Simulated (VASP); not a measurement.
Method: PBEsol GGA, VASP's PBE PAW potentials (set 64) (plane waves; VASP).

The input files of a VASP run:

**KPOINTS**
```
Automatic mesh
0
Gamma
9 9 9
0 0 0
```

**POSCAR**
```
CuI
1.0
  0.0000000000   2.6978346816   2.6978346816
  2.6978346816   0.0000000000   2.6978346816
  2.6978346816   2.6978346816   0.0000000000
Cu I
1 1
Direct
  0.0000000000   1.0000000000   0.0000000000
  0.2500000000   0.2500000000   0.2500000000
```

### INCAR
```
ALGO = Normal
EDIFF = 1E-6
EDIFFG = -0.02
ENCUT = 500
GGA = PS
IBRION = 2
ISIF = 3
ISMEAR = 0
LASPH = .TRUE.
LCHARG = .FALSE.
LMAXMIX = 4
LREAL = .FALSE.
LWAVE = .FALSE.
NELM = 100
NSW = 40
PREC = Accurate
PSTRESS = 300
SIGMA = 0.05
SYSTEM = CuI
```

POTCAR, in this order: Cu I (PBE.64 set). Program: vasp_std.

Output

**OUTCAR**
```
 ion  position               nearest neighbor table
   1  0.000  0.000  0.000-   2 2.34   2 2.34   2 2.34   2 2.34
   2  0.250  0.250  0.250-   1 2.34   1 2.34   1 2.34   1 2.34
  LATTYP: Found a face centered cubic cell.
 ALAT       =     5.3956693632
 Subroutine PRICEL returns:
 Original cell was already a primitive cell.
 Subroutine GETGRP returns: Found 24 space group operations
The static configuration has the point symmetry T_d .
The dynamic configuration has the point symmetry T_d .
 Subroutine INISYM returns: Found 24 space group operations
 Subroutine IBZKPT returns following result:
 Found     35 irreducible k-points:

 Following reciprocal coordinates:
            Coordinates               Weight
  0.000000  0.000000  0.000000      1.000000
  0.111111  0.000000  0.000000      8.000000
  0.222222  0.000000  0.000000      8.000000
  0.333333  0.000000  0.000000      8.000000
  0.444444  0.000000  0.000000      8.000000
  0.111111  0.111111  0.000000      6.000000
  0.222222  0.111111  0.000000     24.000000
  0.333333  0.111111  0.000000     24.000000
  0.444444  0.111111  0.000000     24.000000
...
```

### OSZICAR
```
       N       E                     dE             d eps       ncg     rms          rms(c)
DAV:   1     0.108341431179E+03    0.10834E+03   -0.82964E+03   910   0.165E+03
DAV:   2     0.168191023770E+01   -0.10666E+03   -0.10099E+03   915   0.283E+02
DAV:   3    -0.579189047294E+01   -0.74738E+01   -0.73298E+01  1225   0.870E+01
DAV:   4    -0.602770515296E+01   -0.23581E+00   -0.23547E+00  1144   0.132E+01
DAV:   5    -0.603306052142E+01   -0.53554E-02   -0.53552E-02  1286   0.200E+00    0.923E+00
DAV:   6    -0.582993019459E+01    0.20313E+00   -0.89976E+00   960   0.102E+02    0.606E+00
DAV:   7    -0.540755851970E+01    0.42237E+00   -0.20386E+00  1080   0.591E+01    0.304E+00
DAV:   8    -0.540425185840E+01    0.33067E-02   -0.12443E-01  1402   0.747E+00    0.862E-01
DAV:   9    -0.539400847052E+01    0.10243E-01   -0.44001E-02  1070   0.774E+00    0.233E-01
DAV:  10    -0.539428316140E+01   -0.27469E-03   -0.21214E-03  1305   0.578E-01    0.163E-01
DAV:  11    -0.539425624943E+01    0.26912E-04   -0.67577E-04  1207   0.101E+00    0.655E-02
DAV:  12    -0.539424423161E+01    0.12018E-04   -0.94645E-05  1237   0.267E-01    0.296E-02
DAV:  13    -0.539424504790E+01   -0.81629E-06   -0.27793E-06   899   0.193E-02
   1 F= 0.19591292E+01 E0= 0.19591292E+01  d E =0.195913E+01
       N       E                     dE             d eps       ncg     rms          rms(c)
DAV:   1    -0.542491121297E+01   -0.30667E-01   -0.57484E-02   965   0.684E+00    0.479E-01
DAV:   2    -0.542274616987E+01    0.21650E-02   -0.33654E-02  1010   0.707E+00    0.207E-01
DAV:   3    -0.542137628017E+01    0.13699E-02   -0.68975E-03  1005   0.328E+00    0.857E-02
DAV:   4    -0.542123778558E+01    0.13849E-03   -0.38760E-04  1115   0.250E-01    0.243E-02
DAV:   5    -0.542123251873E+01    0.52669E-05   -0.14182E-05  1386   0.105E-01    0.193E-02
DAV:   6    -0.542122970557E+01    0.28132E-05   -0.23813E-06   964   0.281E-02    0.435E-03
DAV:   7    -0.542122955416E+01    0.15141E-06   -0.87598E-07   542   0.280E-02
   2 F= 0.19595073E+01 E0= 0.19595073E+01  d E =0.378094E-03
       N       E                     dE             d eps       ncg     rms          rms(c)
DAV:   1    -0.540035957306E+01    0.20870E-01   -0.44814E-02   965   0.603E+00    0.426E-01
DAV:   2    -0.539873683153E+01    0.16227E-02   -0.27132E-02  1005   0.625E+00    0.188E-01
DAV:   3    -0.539760130052E+01    0.11355E-02   -0.55802E-03  1005   0.299E+00    0.738E-02
DAV:   4    -0.539749949860E+01    0.10180E-03   -0.30089E-04  1055   0.175E-01    0.232E-02
DAV:   5    -0.539749454872E+01    0.49499E-05   -0.13998E-05  1306   0.122E-01    0.176E-02
DAV:   6    -0.539749279913E+01    0.17496E-05   -0.26294E-06   909   0.216E-02    0.508E-03
DAV:   7    -0.539749256691E+01    0.23222E-06   -0.69319E-07   483   0.328E-02
   3 F= 0.19591428E+01 E0= 0.19591428E+01  d E =0.136072E-04
       N       E                     dE             d eps       ncg     rms          rms(c)
DAV:   1    -0.539605947656E+01    0.14333E-02   -0.16669E-04   960   0.367E-01    0.258E-02
DAV:   2    -0.539605362534E+01    0.58512E-05   -0.94913E-05  1030   0.372E-01    0.111E-02
DAV:   3    -0.539604967512E+01    0.39502E-05   -0.19587E-05  1030   0.177E-01    0.479E-03
DAV:   4    -0.539604933114E+01    0.34398E-06   -0.10413E-06   455   0.122E-02
   4 F= 0.19591359E+01 E0= 0.19591359E+01  d E =0.667992E-05
```

**OUTCAR**
```
------------------------ aborting loop because EDIFF is reached ----------------------------------------
  FORCE on cell =-STRESS in cart. coord.  units (eV):
  Direction    XX          YY          ZZ          XY          YZ          ZX
  --------------------------------------------------------------------------------------
  Total        7.3247001      7.3247001      7.3247001      0.0000000     -0.0000000      0.0000000
  in kB      298.7565882    298.7565882    298.7565882      0.0000000     -0.0000000      0.0000000
  external PRESSURE =      -1.2434118 kB  Pullay stress =     300.0000000 kB
  volume of cell :       39.28
      direct lattice vectors                 reciprocal lattice vectors
    -0.000000000  2.698056135  2.698056135    -0.185318605  0.185318605  0.185318605
     2.698056135 -0.000000000  2.698056135     0.185318605 -0.185318605  0.185318605
     2.698056135  2.698056135 -0.000000000     0.185318605  0.185318605 -0.185318605
  FREE ENERGIE OF THE ION-ELECTRON SYSTEM (eV)
  ---------------------------------------------------
  free  energy   TOTEN  =        -5.3960493311 eV

  energy  without entropy=       -5.3960493311  energy(sigma->0) =       -5.39604933
  enthalpy is  TOTEN    =         1.9591358509 eV   P V=        7.3551851820

 reached required accuracy - stopping structural energy minimisation
```
(Selected blocks of OUTCAR.)

File CONTCAR:
```
CuI
   1.00000000000000
    -0.0000000000000000    2.6980561345022656    2.6980561345022656
     2.6980561345022656   -0.0000000000000000    2.6980561345022656
     2.6980561345022656    2.6980561345022656   -0.0000000000000000
  Cu              I
     1     1
Direct
     0.0000000000000000    0.0000000000000000    0.0000000000000000
     0.2500000000000000    0.2500000000000000    0.2500000000000000
```

The compound is CuI in the zinc blende structure. This run relaxes it under an external pressure of 30 GPa. Symmetry was kept, so distortions that lower it aren't found.
